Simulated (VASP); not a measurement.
Calculation: PBE GGA, VASP's PBE PAW potentials (set 64) (plane waves; VASP).

VASP ran on this input.

**POSCAR**
```
Ir16
1
    5.4755939291     0.0000000000     0.0000000000
    2.7377969646     4.7420032042     0.0000000000
    0.0000000000     0.0000000000    20.8222511960
Ir
16
Direct
  0.0000000000   0.0000000000   0.3389650000
  0.5000000000   0.0000000000   0.3389650000
  0.0000000000   0.5000000000   0.3389650000
  0.5000000000   0.5000000000   0.3389650000
  0.1666670000   0.1666670000   0.4463220000
  0.6666670000   0.1666670000   0.4463220000
  0.1666670000   0.6666670000   0.4463220000
  0.6666670000   0.6666670000   0.4463220000
 -0.1666670000   0.3333330000   0.5536780000
  0.3333330000   0.3333330000   0.5536780000
 -0.1666670000   0.8333330000   0.5536780000
  0.3333330000   0.8333330000   0.5536780000
  0.0000000000   0.0000000000   0.6610350000
  0.5000000000   0.0000000000   0.6610350000
  0.0000000000   0.5000000000   0.6610350000
  0.5000000000   0.5000000000   0.6610350000
```

File KPOINTS:
```
Automatic mesh
0
Gamma
6 6 1
0 0 0
```

**INCAR**
```
ALGO  =  Normal
DIPOL  =  0.5 0.5 0.5
EDIFF  =  1E-5
EDIFFG  =  -0.03
ENCUT  =  400
GGA  =  PE
IBRION  =  2
IDIPOL  =  3
ISIF  =  2
ISMEAR  =  1
LASPH  =  .TRUE.
LCHARG  =  .FALSE.
LDIPOL  =  .TRUE.
LMAXMIX  =  6
LREAL  =  .FALSE.
LWAVE  =  .TRUE.
NELM  =  100
NELMIN  =  4
NSW  =  50
PREC  =  Normal
SIGMA  =  0.1
SYSTEM  =  Ir16
```

POTCAR, in this order: Ir (PBE.64 set). Program: vasp_std.

The resulting files:

OUTCAR:
```
 ion  position               nearest neighbor table
   1  0.000  0.000  0.339-   4 2.74   4 2.74   3 2.74   3 2.74   2 2.74   2 2.74   7 2.74   6 2.74
                             5 2.74
   2  0.500  0.000  0.339-   3 2.74   3 2.74   4 2.74   4 2.74   1 2.74   1 2.74   8 2.74   5 2.74
                             6 2.74
   3  0.000  0.500  0.339-   2 2.74   2 2.74   1 2.74   1 2.74   4 2.74   4 2.74   5 2.74   8 2.74
                             7 2.74
   4  0.500  0.500  0.339-   1 2.74   1 2.74   2 2.74   2 2.74   3 2.74   3 2.74   6 2.74   7 2.74
                             8 2.74
   5  0.167  0.167  0.446-  10 2.74  12 2.74   9 2.74   8 2.74   8 2.74   7 2.74   7 2.74   6 2.74
                             6 2.74   3 2.74   2 2.74   1 2.74
   6  0.667  0.167  0.446-   9 2.74  11 2.74  10 2.74   7 2.74   7 2.74   8 2.74   8 2.74   5 2.74
                             5 2.74   4 2.74   1 2.74   2 2.74
   7  0.167  0.667  0.446-  12 2.74  10 2.74  11 2.74   6 2.74   6 2.74   5 2.74   5 2.74   8 2.74
                             8 2.74   1 2.74   4 2.74   3 2.74
   8  0.667  0.667  0.446-  11 2.74   9 2.74  12 2.74   5 2.74   5 2.74   6 2.74   6 2.74   7 2.74
                             7 2.74   2 2.74   3 2.74   4 2.74
   9  0.833  0.333  0.554-   6 2.74   8 2.74   5 2.74  12 2.74  12 2.74  11 2.74  11 2.74  10 2.74
                            10 2.74  13 2.74  16 2.74  15 2.74
  10  0.333  0.333  0.554-   5 2.74   7 2.74   6 2.74  11 2.74  11 2.74  12 2.74  12 2.74   9 2.74
                             9 2.74  14 2.74  15 2.74  16 2.74
  11  0.833  0.833  0.554-   8 2.74   6 2.74   7 2.74  10 2.74  10 2.74   9 2.74   9 2.74  12 2.74
                            12 2.74  15 2.74  14 2.74  13 2.74
  12  0.333  0.833  0.554-   7 2.74   5 2.74   8 2.74   9 2.74   9 2.74  10 2.74  10 2.74  11 2.74
                            11 2.74  16 2.74  13 2.74  14 2.74
  13  0.000  0.000  0.661-  16 2.74  16 2.74  15 2.74  15 2.74  14 2.74  14 2.74   9 2.74  12 2.74
                            11 2.74
  14  0.500  0.000  0.661-  15 2.74  15 2.74  16 2.74  16 2.74  13 2.74  13 2.74  10 2.74  11 2.74
                            12 2.74
  15  0.000  0.500  0.661-  14 2.74  14 2.74  13 2.74  13 2.74  16 2.74  16 2.74  11 2.74  10 2.74
                             9 2.74
  16  0.500  0.500  0.661-  13 2.74  13 2.74  14 2.74  14 2.74  15 2.74  15 2.74  12 2.74   9 2.74
                            10 2.74
  LATTYP: Found a hexagonal cell.
 ALAT       =     5.4755937220
 C/A-ratio  =     3.8027385254
 Subroutine PRICEL returns following result:
  LATTYP: Found a hexagonal cell.
 ALAT       =     2.7377968610
 C/A-ratio  =     7.6054770508
 Subroutine GETGRP returns: Found 12 space group operations
The static configuration has the point symmetry D_3d.
The dynamic configuration has the point symmetry D_3d.
 Subroutine INISYM returns: Found 12 space group operations
 Subroutine IBZKPT returns following result:
 Found      7 irreducible k-points:

 Following reciprocal coordinates:
            Coordinates               Weight
  0.000000  0.000000  0.000000      1.000000
  0.166667 -0.000000  0.000000      6.000000
  0.333333  0.000000  0.000000      6.000000
  0.500000  0.000000  0.000000      3.000000
  0.333333  0.166667  0.000000      6.000000
  0.500000  0.166667  0.000000     12.000000
 -0.333333  0.333333  0.000000      2.000000
   k-points           NKPTS =      7   k-points in BZ     NKDIM =      7   number of bands    NBANDS=     86
   number of dos      NEDOS =    301   number of ions     NIONS =     16
   total plane-waves  NPLWV =  84672
   dimension x,y,z NGX =    28 NGY =   28 NGZ =  108
   dimension x,y,z NGXF=    56 NGYF=   56 NGZF=  216
   ions per type =              16
   PREC   = normal    normal or accurate (medium, high low for compatibility)
   ISTART =      0    job   : 0-new  1-cont  2-samecut
   ICHARG =      2    charge: 1-file 2-atom 10-const
   ISPIN  =      1    spin polarized calculation?
   LNONCOLLINEAR =      F non collinear calculations
   LSORBIT =      F    spin-orbit coupling
   INIWAV =      1    electr: 0-lowe 1-rand  2-diag
   ENCUT  =  400.0 eV  29.40 Ry    5.42 a.u.   8.93  8.93 33.96*2*pi/ulx,y,z
   NELM   =    100;   NELMIN=  4; NELMDL= -5     # of ELM steps
   EDIFF  = 0.1E-04   stopping-criterion for ELM
   LREAL  =      F    real-space projection
   NLSPLINE    = F    spline interpolate recip. space projectors
   LMAXMIX     =    6 max onsite mixed and CHGCAR
...
```

**OSZICAR**
```
       N       E                     dE             d eps       ncg     rms          rms(c)
DAV:   1     0.126583535615E+04    0.12658E+04   -0.52474E+04  1204   0.121E+03
DAV:   2    -0.533049080452E+01   -0.12712E+04   -0.11907E+04  1228   0.420E+02
DAV:   3    -0.132881976137E+03   -0.12755E+03   -0.11786E+03  1632   0.116E+02
DAV:   4    -0.142977883784E+03   -0.10096E+02   -0.94991E+01  1712   0.315E+01
DAV:   5    -0.143470142373E+03   -0.49226E+00   -0.47534E+00  1848   0.558E+00    0.496E+01
DAV:   6    -0.136508740214E+03    0.69614E+01   -0.23403E+01  1736   0.262E+01    0.250E+01
DAV:   7    -0.163001428886E+03   -0.26493E+02   -0.99864E+01  2106   0.709E+01    0.503E+01
DAV:   8    -0.135990405431E+03    0.27011E+02   -0.34377E+01  2238   0.428E+01    0.135E+01
DAV:   9    -0.134428706903E+03    0.15617E+01   -0.14870E+01  2032   0.217E+01    0.680E+00
DAV:  10    -0.134378667808E+03    0.50039E-01   -0.16625E+00  1708   0.622E+00    0.328E+00
DAV:  11    -0.134275625010E+03    0.10304E+00   -0.30176E-01  2042   0.336E+00    0.105E+00
DAV:  12    -0.134273457527E+03    0.21675E-02   -0.41568E-02  1408   0.874E-01    0.667E-01
DAV:  13    -0.134273409067E+03    0.48460E-04   -0.39676E-03  1880   0.254E-01    0.576E-01
DAV:  14    -0.134271901994E+03    0.15071E-02   -0.22537E-03  1952   0.307E-01    0.174E-01
DAV:  15    -0.134271864416E+03    0.37578E-04   -0.23028E-04  1506   0.594E-02    0.126E-01
DAV:  16    -0.134271828038E+03    0.36378E-04   -0.83339E-05  1568   0.541E-02    0.410E-02
DAV:  17    -0.134271834795E+03   -0.67571E-05   -0.29778E-05  1012   0.204E-02
   1 F= -.13427183E+03 E0= -.13426586E+03  d E =-.134272E+03
       N       E                     dE             d eps       ncg     rms          rms(c)
DAV:   1    -0.134311031709E+03   -0.39204E-01   -0.16530E+01  1204   0.110E+01    0.699E-01
DAV:   2    -0.134350460664E+03   -0.39429E-01   -0.31344E-01  1852   0.301E+00    0.144E+00
DAV:   3    -0.134333021966E+03    0.17439E-01   -0.56338E-02  1980   0.179E+00    0.626E-01
DAV:   4    -0.134331989167E+03    0.10328E-02   -0.35276E-03  1474   0.285E-01    0.533E-01
DAV:   5    -0.134331027087E+03    0.96208E-03   -0.64394E-03  1758   0.352E-01    0.257E-01
DAV:   6    -0.134330330262E+03    0.69683E-03   -0.31481E-03  1962   0.450E-01    0.103E-01
DAV:   7    -0.134330290172E+03    0.40090E-04   -0.28992E-04  1842   0.108E-01    0.287E-02
DAV:   8    -0.134330290935E+03   -0.76381E-06   -0.28666E-05   864   0.295E-02
   2 F= -.13433029E+03 E0= -.13432388E+03  d E =-.584561E-01
       N       E                     dE             d eps       ncg     rms          rms(c)
DAV:   1    -0.134334613382E+03   -0.43232E-02   -0.11178E+01  1204   0.902E+00    0.570E-01
DAV:   2    -0.134361111906E+03   -0.26499E-01   -0.20963E-01  1866   0.248E+00    0.117E+00
DAV:   3    -0.134349216801E+03    0.11895E-01   -0.34550E-02  1964   0.147E+00    0.518E-01
DAV:   4    -0.134348706031E+03    0.51077E-03   -0.22514E-03  1448   0.211E-01    0.457E-01
DAV:   5    -0.134348211869E+03    0.49416E-03   -0.41339E-03  1852   0.322E-01    0.242E-01
DAV:   6    -0.134347526522E+03    0.68535E-03   -0.27004E-03  1962   0.392E-01    0.780E-02
DAV:   7    -0.134347511099E+03    0.15424E-04   -0.24754E-04  1674   0.929E-02    0.255E-02
DAV:   8    -0.134347510977E+03    0.12173E-06   -0.23943E-05   886   0.354E-02
   3 F= -.13434751E+03 E0= -.13434122E+03  d E =-.756762E-01
       N       E                     dE             d eps       ncg     rms          rms(c)
DAV:   1    -0.134356765309E+03   -0.92542E-02   -0.10824E+01  1204   0.919E+00    0.453E-01
DAV:   2    -0.134372489048E+03   -0.15724E-01   -0.15372E-01  1664   0.174E+00    0.729E-01
DAV:   3    -0.134371609371E+03    0.87968E-03   -0.55140E-03  1858   0.505E-01    0.461E-01
DAV:   4    -0.134371696540E+03   -0.87169E-04   -0.30879E-03  2120   0.389E-01    0.599E-01
DAV:   5    -0.134370036238E+03    0.16603E-02   -0.54336E-03  1954   0.425E-01    0.124E-01
DAV:   6    -0.134369890629E+03    0.14561E-03   -0.14635E-03  1838   0.242E-01    0.812E-02
DAV:   7    -0.134369878690E+03    0.11938E-04   -0.83862E-05  1426   0.521E-02    0.280E-02
DAV:   8    -0.134369869473E+03    0.92173E-05   -0.21281E-05   702   0.255E-02
   4 F= -.13436987E+03 E0= -.13436327E+03  d E =-.223585E-01
       N       E                     dE             d eps       ncg     rms          rms(c)
DAV:   1    -0.134370025987E+03   -0.14730E-03   -0.12982E+00  1204   0.318E+00    0.157E-01
DAV:   2    -0.134371865476E+03   -0.18395E-02   -0.17892E-02  1630   0.591E-01    0.264E-01
DAV:   3    -0.134371765027E+03    0.10045E-03   -0.72712E-04  1898   0.180E-01    0.169E-01
DAV:   4    -0.134371799138E+03   -0.34111E-04   -0.39860E-04  2048   0.140E-01    0.225E-01
DAV:   5    -0.134371593769E+03    0.20537E-03   -0.74377E-04  1986   0.162E-01    0.451E-02
DAV:   6    -0.134371572241E+03    0.21528E-04   -0.19378E-04  1782   0.841E-02    0.275E-02
DAV:   7    -0.134371571109E+03    0.11327E-05   -0.91939E-06   656   0.172E-02
   5 F= -.13437157E+03 E0= -.13436509E+03  d E =-.240601E-01
```

OUTCAR:
```
------------------------ aborting loop because EDIFF is reached ----------------------------------------
  FORCE on cell =-STRESS in cart. coord.  units (eV):
  Direction    XX          YY          ZZ          XY          YZ          ZX
  --------------------------------------------------------------------------------------
  Total      -14.4417404    -14.4417389     -0.4374338     -0.0000000      0.0000000     -0.0000000
  in kB      -42.7966089    -42.7966046     -1.2962898     -0.0000000      0.0000000     -0.0000000
  external PRESSURE =     -28.9631678 kB  Pullay stress =       0.0000000 kB
  volume of cell :      540.66
      direct lattice vectors                 reciprocal lattice vectors
     5.475593929  0.000000000  0.000000000     0.182628590 -0.105440671  0.000000000
     2.737796965  4.742003204  0.000000000     0.000000000  0.210881342  0.000000000
     0.000000000  0.000000000 20.822251196     0.000000000  0.000000000  0.048025547
 POSITION                                       TOTAL-FORCE (eV/Angst)
 -----------------------------------------------------------------------------------
      0.00000      0.00000      7.11188         0.000000      0.000000      0.020993
      2.73780      0.00000      7.11188        -0.000000     -0.000000      0.020993
      1.36890      2.37100      7.11188        -0.000000     -0.000000      0.020993
      4.10670      2.37100      7.11188        -0.000000     -0.000000      0.020993
      1.36890      0.79034      9.30833        -0.000000      0.000000     -0.015893
      4.10670      0.79034      9.30833         0.000000      0.000000     -0.015893
      2.73780      3.16134      9.30833        -0.000000      0.000000     -0.015893
      5.47560      3.16134      9.30833        -0.000000      0.000000     -0.015893
      5.47559      1.58067     11.51392         0.000000     -0.000000      0.015893
      2.73779      1.58067     11.51392         0.000000     -0.000000      0.015893
      6.84449      3.95167     11.51392         0.000000     -0.000000      0.015893
      4.10669      3.95167     11.51392        -0.000000     -0.000000      0.015893
      0.00000      0.00000     13.71038        -0.000000     -0.000000     -0.020993
      2.73780      0.00000     13.71038        -0.000000     -0.000000     -0.020993
      1.36890      2.37100     13.71038        -0.000000      0.000000     -0.020993
      4.10670      2.37100     13.71038        -0.000000      0.000000     -0.020993
 -----------------------------------------------------------------------------------
    total drift:                                0.000000      0.000000     -0.000000
  FREE ENERGIE OF THE ION-ELECTRON SYSTEM (eV)
  ---------------------------------------------------
  free  energy   TOTEN  =      -134.3715711086 eV

  energy  without entropy=     -134.3521259555  energy(sigma->0) =     -134.36508939

 reached required accuracy - stopping structural energy minimisation
```
(Selected blocks of OUTCAR.)

File CONTCAR:
```
Ir16
   1.00000000000000
     5.4755939291000004    0.0000000000000000    0.0000000000000000
     2.7377969646000002    4.7420032042000004    0.0000000000000000
     0.0000000000000000    0.0000000000000000   20.8222511959999999
  Ir
    16
Direct
     0.0000000000000000    0.0000000000000000    0.3415516874421359
     0.5000000000000000    0.0000000000000000    0.3415516874421359
     0.0000000000000000    0.5000000000000000    0.3415516874421359
     0.5000000000000000    0.5000000000000000    0.3415516874421359
     0.1666669999999968    0.1666669999999968    0.4470375938939749
     0.6666669999999968    0.1666669999999968    0.4470375938939749
     0.1666669999999968    0.6666669999999968    0.4470375938939749
     0.6666669999999968    0.6666669999999968    0.4470375938939749
     0.8333330000000032    0.3333330000000032    0.5529624061060252
     0.3333330000000032    0.3333330000000032    0.5529624061060252
     0.8333330000000032    0.8333330000000032    0.5529624061060252
     0.3333330000000032    0.8333330000000032    0.5529624061060252
     0.0000000000000000    0.0000000000000000    0.6584483125578641
     0.5000000000000000    0.0000000000000000    0.6584483125578641
     0.0000000000000000    0.5000000000000000    0.6584483125578641
     0.5000000000000000    0.5000000000000000    0.6584483125578641
```

The cell is a thin slab with vacuum, built from Ir (fcc): (111) face.
